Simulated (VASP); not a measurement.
Calculation: PBE GGA, VASP's PBE PAW potentials (set 64) (plane waves; VASP).

VASP ran on this input.

**INCAR**
```
SYSTEM = Ni
PREC = Accurate
ENCUT = 400
EDIFF = 1E-6
NELM = 100
ALGO = Normal
LREAL = .FALSE.
LASPH = .TRUE.
ISMEAR = 1
SIGMA = 0.1
GGA = PE
LMAXMIX = 4
ISPIN = 2
MAGMOM = 0.8
LORBIT = 10
LWAVE = .FALSE.
LCHARG = .FALSE.
ISIF = 2
NUPDOWN = 0
```

File KPOINTS:
```
kpoints
0
G
16 16 16
```

POSCAR:
```
Ni
1
    0.0000000000     1.7414450000     1.7102100000
    1.7413430000     0.0000000000     1.7102100000
    1.7413430000     1.7414450000     0.0000000000
Ni
1
Direct
  0.0000000000   0.0000000000   0.0000000000
```

POTCAR, in this order: Ni (PBE.64 set). Program: vasp_std.

Q: Estimate the energy per atom (σ→0), pressure.

A: 
energy per atom (σ→0): -5.396 eV/atom
pressure: 8.75 GPa

### OSZICAR
```
...
DAV:   7    -0.541802845436E+01    0.27585E+00   -0.26602E+00 23706   0.247E+01    0.193E+00
DAV:   8    -0.539841591008E+01    0.19613E-01   -0.32773E-02 32664   0.221E+00    0.579E-01
DAV:   9    -0.539734009285E+01    0.10758E-02   -0.69136E-04 31537   0.231E-01    0.146E-01
DAV:  10    -0.539716184836E+01    0.17824E-03   -0.17762E-04 31740   0.102E-01    0.415E-02
DAV:  11    -0.539716818314E+01   -0.63348E-05   -0.83021E-06 25117   0.288E-02    0.220E-02
DAV:  12    -0.539716684515E+01    0.13380E-05   -0.33353E-07 12017   0.888E-03    0.205E-03
DAV:  13    -0.539716679948E+01    0.45678E-07   -0.57009E-08 11567   0.322E-03
   1 F= -.53971668E+01 E0= -.53964436E+01  d E =-.216965E-02  mag=     0.0000
```

The crystal is fcc Ni, strained away from cubic (one cubic axis is shorter than the other two) and not relaxed at this level. NUPDOWN = 0 holds the total moment at zero, so this is a non-magnetic state and not nickel's ferromagnetic ground state. The run is one of a series of settings (NUPDOWN = 0 against the base run), some of them coarse on purpose.
